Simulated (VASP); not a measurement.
Level of theory: PBE GGA, VASP's PBE PAW potentials (set 64) (plane waves; VASP).

Input for VASP

**KPOINTS**
```
Automatic mesh
0
G
12 12 1
0 0 0
```

POSCAR:
```
Ru(001) slab
1
    2.7221462324     0.0000000000     0.0000000000
   -1.3610731162     2.3574479465     0.0000000000
    0.0000000000     0.0000000000    27.9029623040
Ru
6
Direct
  0.6666670000   0.3333330000   0.3840150147
  0.3333330000   0.6666670000   0.3099393025
  0.6666670000   0.3333330000   0.5392398802
  0.3333330000   0.6666670000   0.4607601198
  0.6666670000   0.3333330000   0.6900606975
  0.3333330000   0.6666670000   0.6159849853
```

### INCAR
```
SYSTEM = Ru(001) slab
PREC = Normal; ENCUT = 400; LREAL = F
LASPH = T
EDIFF = 1E-6; NELM = 100; NELMIN = 4
ALGO = Normal; LMAXMIX = 4
ISMEAR = 1; SIGMA = 0.1
GGA = PE
LWAVE = F; LCHARG = F; LORBIT = 11
LVHAR = T
DIPOL = 0.5 0.5 0.5
LDIPOL = T; IDIPOL = 3
```

POTCAR, in this order: Ru_pv (PBE.64 set). Program: vasp_std. Read from the step before: WAVECAR.

Output of the run:

OSZICAR:
```
       N       E                     dE             d eps       ncg     rms          rms(c)
DAV:   1    -0.533157476672E+02   -0.53316E+02   -0.18385E-03  2486   0.267E-01    0.167E-01
DAV:   2    -0.533397529551E+02   -0.24005E-01   -0.10813E-01  2524   0.227E+00    0.125E+00
DAV:   3    -0.533151623291E+02    0.24591E-01   -0.84434E-02  2624   0.183E+00    0.474E-02
DAV:   4    -0.533152348415E+02   -0.72512E-04   -0.72860E-04  2142   0.143E-01    0.208E-02
DAV:   5    -0.533152370308E+02   -0.21893E-05   -0.63313E-05  2670   0.538E-02    0.630E-03
DAV:   6    -0.533152372242E+02   -0.19343E-06   -0.26190E-06  1610   0.117E-02
   1 F= -.53315237E+02 E0= -.53315008E+02  d E =-.686550E-03
```

OUTCAR:
```
------------------------ aborting loop because EDIFF is reached ----------------------------------------
  FORCE on cell =-STRESS in cart. coord.  units (eV):
  Direction    XX          YY          ZZ          XY          YZ          ZX
  --------------------------------------------------------------------------------------
  Total       -3.5704435     -3.5704440     -0.7924474      0.0000000      0.0000000      0.0000000
  in kB      -31.9469108    -31.9469151     -7.0905044      0.0000000      0.0000000      0.0000000
  external PRESSURE =     -23.6614434 kB  Pullay stress =       0.0000000 kB
  volume of cell :      179.06
      direct lattice vectors                 reciprocal lattice vectors
     2.722146232  0.000000000  0.000000000     0.367357193  0.212093760  0.000000000
    -1.361073116  2.357447946  0.000000000     0.000000000  0.424187521  0.000000000
     0.000000000  0.000000000 27.902962304     0.000000000  0.000000000  0.035838489
 POSITION                                       TOTAL-FORCE (eV/Angst)
 -----------------------------------------------------------------------------------
      1.36107      0.78582     10.71516        -0.000000      0.000000      0.002429
     -0.00000      1.57163      8.64822        -0.000000      0.000000      0.015307
      1.36107      0.78582     15.04639         0.000000     -0.000000     -0.019201
     -0.00000      1.57163     12.85657        -0.000000      0.000000      0.019201
      1.36107      0.78582     19.25474         0.000000      0.000000     -0.015307
     -0.00000      1.57163     17.18781         0.000000     -0.000000     -0.002429
 -----------------------------------------------------------------------------------
    total drift:                                0.000000     -0.000000      0.000000
  FREE ENERGIE OF THE ION-ELECTRON SYSTEM (eV)
  ---------------------------------------------------
  free  energy   TOTEN  =       -53.3152372242 eV

  energy  without entropy=      -53.3145506744  energy(sigma->0) =      -53.31500837

 total charge

# of ion       s       p       d       tot
------------------------------------------
    1        0.406   6.319   5.933  12.658
    2        0.392   6.217   5.945  12.554
    3        0.396   6.300   5.932  12.628
    4        0.396   6.300   5.932  12.628
    5        0.392   6.217   5.945  12.554
    6        0.406   6.319   5.933  12.658
--------------------------------------------------
tot          2.388  37.674  35.620  75.681
```
(Selected blocks of OUTCAR.)

The cell is a thin slab with vacuum, built from Ru (hcp): (001) face.
